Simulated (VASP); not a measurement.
Computed with PBE GGA, VASP's PBE PAW potentials (set 64) (plane waves; VASP).

The input files of a VASP run:

POSCAR:
```
MoTe2 monolayer
1
    3.5545116373     0.0000000000     0.0000000000
   -1.7772558187     3.0782970831     0.0000000000
    0.0000000000     0.0000000000    21.0637138961
Te Mo
2 1
Direct
  0.3333330000   0.6666670000   0.5858918056
  0.3333330000   0.6666670000   0.4141081944
  0.6666670000   0.3333330000   0.5000000000
```

**INCAR**
```
ALGO = Normal
EDIFF = 1E-6
ENCUT = 400
GGA = PE
ISMEAR = 0
LASPH = .TRUE.
LCHARG = .FALSE.
LMAXMIX = 4
LORBIT = 11
LREAL = .FALSE.
LVHAR = .TRUE.
LWAVE = .TRUE.
NELM = 100
NELMIN = 4
PREC = Normal
SIGMA = 0.05
SYSTEM = MoTe2 monolayer
```

### KPOINTS
```
Regular mesh
0
gamma
  12 12 1
0 0 0
```

POTCAR, in this order: Te Mo_sv (PBE.64 set). Program: vasp_std. Read from the step before: WAVECAR.

Output of the run:

### OUTCAR
```
 ion  position               nearest neighbor table
   1  0.333  0.667  0.586-   3 2.74   3 2.74   3 2.74   2 3.62
   2  0.333  0.667  0.414-   3 2.74   3 2.74   3 2.74   1 3.62
   3  0.667  0.333  0.500-   1 2.74   2 2.74   1 2.74   2 2.74   1 2.74   2 2.74
  LATTYP: Found a hexagonal cell.
 ALAT       =     3.5545116373
 C/A-ratio  =     5.9259093922
 Subroutine PRICEL returns:
 Original cell was already a primitive cell.
 Subroutine GETGRP returns: Found 12 space group operations
The static configuration has the point symmetry D_3h.
The dynamic configuration has the point symmetry D_3h.
 Subroutine INISYM returns: Found 12 space group operations
 Subroutine IBZKPT returns following result:
 Found     19 irreducible k-points:

 Following reciprocal coordinates:
            Coordinates               Weight
  0.000000  0.000000  0.000000      1.000000
  0.083333  0.000000  0.000000      6.000000
  0.166667 -0.000000  0.000000      6.000000
  0.250000  0.000000  0.000000      6.000000
  0.333333  0.000000  0.000000      6.000000
  0.416667  0.000000  0.000000      6.000000
  0.500000  0.000000  0.000000      3.000000
  0.083333  0.083333  0.000000      6.000000
  0.166667  0.083333  0.000000     12.000000
  0.250000  0.083333  0.000000     12.000000
  0.333333  0.083333  0.000000     12.000000
  0.416667  0.083333  0.000000     12.000000
  0.166667  0.166667  0.000000      6.000000
  0.250000  0.166667  0.000000     12.000000
  0.333333  0.166667  0.000000     12.000000
  0.416667  0.166667  0.000000      6.000000
  0.250000  0.250000  0.000000      6.000000
  0.333333  0.250000  0.000000     12.000000
  0.333333  0.333333  0.000000      2.000000
   k-points           NKPTS =     19   k-points in BZ     NKDIM =     19   number of bands    NBANDS=     17
   number of dos      NEDOS =    301   number of ions     NIONS =      3
   total plane-waves  NPLWV =  34992
...
```

**OSZICAR**
```
       N       E                     dE             d eps       ncg     rms          rms(c)
DAV:   1    -0.180229030435E+02   -0.18023E+02   -0.67139E-04   691   0.269E-01    0.696E-04
DAV:   2    -0.180229030349E+02    0.85956E-08   -0.14330E-07   405   0.234E-03    0.536E-04
DAV:   3    -0.180229030305E+02    0.43956E-08   -0.30737E-08   323   0.111E-03    0.224E-04
DAV:   4    -0.180229030581E+02   -0.27604E-07   -0.26856E-09   323   0.441E-04
   1 F= -.18022903E+02 E0= -.18022903E+02  d E =-.285213E-29
```

### OUTCAR
```
------------------------ aborting loop because EDIFF is reached ----------------------------------------
  FORCE on cell =-STRESS in cart. coord.  units (eV):
  Direction    XX          YY          ZZ          XY          YZ          ZX
  --------------------------------------------------------------------------------------
  Total       -0.1076810     -0.1076810     -0.1119862      0.0000000      0.0000000      0.0000000
  in kB       -0.7485558     -0.7485556     -0.7784842      0.0000000      0.0000000      0.0000000
  external PRESSURE =      -0.7585319 kB  Pullay stress =       0.0000000 kB
  volume of cell :      230.48
      direct lattice vectors                 reciprocal lattice vectors
     3.554511637  0.000000000  0.000000000     0.281332600  0.162427468  0.000000000
    -1.777255819  3.078297083  0.000000000     0.000000000  0.324854935  0.000000000
     0.000000000  0.000000000 21.063713896     0.000000000  0.000000000  0.047475009
 POSITION                                       TOTAL-FORCE (eV/Angst)
 -----------------------------------------------------------------------------------
     -0.00000      2.05220     12.34106         0.000000      0.000000     -0.000748
     -0.00000      2.05220      8.72266         0.000000      0.000000      0.000748
      1.77726      1.02610     10.53186        -0.000000     -0.000000      0.000000
 -----------------------------------------------------------------------------------
    total drift:                               -0.002592      0.001502      0.000000
  FREE ENERGIE OF THE ION-ELECTRON SYSTEM (eV)
  ---------------------------------------------------
  free  energy   TOTEN  =       -18.0229030581 eV

  energy  without entropy=      -18.0229030581  energy(sigma->0) =      -18.02290306

 total charge

# of ion       s       p       d       tot
------------------------------------------
    1        1.383   1.974   0.058   3.416
    2        1.383   1.974   0.058   3.416
    3        2.250   6.141   3.956  12.347
--------------------------------------------------
tot          5.017  10.090   4.072  19.179
```
(Selected blocks of OUTCAR.)

The cell is a sheet with vacuum, built from MoTe2 (2H layered).
